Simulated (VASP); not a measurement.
Consider the following.

```
CELL_PARAMETERS angstrom
      1.82839    -3.16686     0.00000
      1.82839     3.16686     0.00000
      0.00000     0.00000     5.64381
ATOMIC_POSITIONS crystal
  Y  0.33333 0.66667 0.25000
  Y  0.66667 0.33333 0.75000
```

Level of theory: PBE GGA, VASP's PBE PAW potentials (set 64) (plane waves; VASP). Settings: 480 eV cut-off, 10×10×6 Γ-centred mesh, first-order Methfessel-Paxton smearing of 0.10 eV, potentials Y_sv.

Energy and stress use the plane-wave basis of the starting cell.

### Question
The ions, cell shape and volume at an external pressure of 15.0 GPa are relaxed. Give the cell that the relaxation ends in.

### Answer

```
CELL_PARAMETERS angstrom
      1.66811    -2.88926     0.00000
      1.66811     2.88926     0.00000
      0.00000     0.00000     5.26191
ATOMIC_POSITIONS crystal
  Y  0.33333 0.66667 0.25000
  Y  0.66667 0.33333 0.75000
```
Space group P6_3/mmc (194), at a tolerance of 0.03 Å.

### Question
How do energy and volume change from the first to the last step?

### Answer
The energy (σ→0) changes by +296.1 meV/atom and the volume by -22.4 %, in 11 ionic steps.

| step | E(σ→0) (eV) | max force (eV/Å) | pressure (GPa) | volume (Å³) |
|---|---|---|---|---|
| 1 | -12.8732 | 0.000 | 0.02 | 65.36 |
| 2 | -10.6457 | 0.000 | 38.98 | 40.50 |
| 3 | -12.3283 | 0.000 | 14.37 | 51.27 |
| 4 | -12.2942 | 0.000 | 14.94 | 50.90 |
| 5 | -12.2691 | 0.000 | 15.35 | 50.63 |
| 6 | -12.3062 | 0.000 | 14.70 | 51.00 |
| 7 | -12.3160 | 0.000 | 14.52 | 51.11 |
| 8 | -12.2874 | 0.000 | 14.89 | 50.79 |
| 9 | -12.2854 | 0.000 | 14.92 | 50.77 |
| 10 | -12.2789 | 0.000 | 15.04 | 50.70 |
| 11 | -12.2811 | 0.000 | 15.00 | 50.72 |

The compound is Y in the hcp structure. This run relaxes it under an external pressure of 15 GPa. Symmetry was kept, so distortions that lower it aren't found.
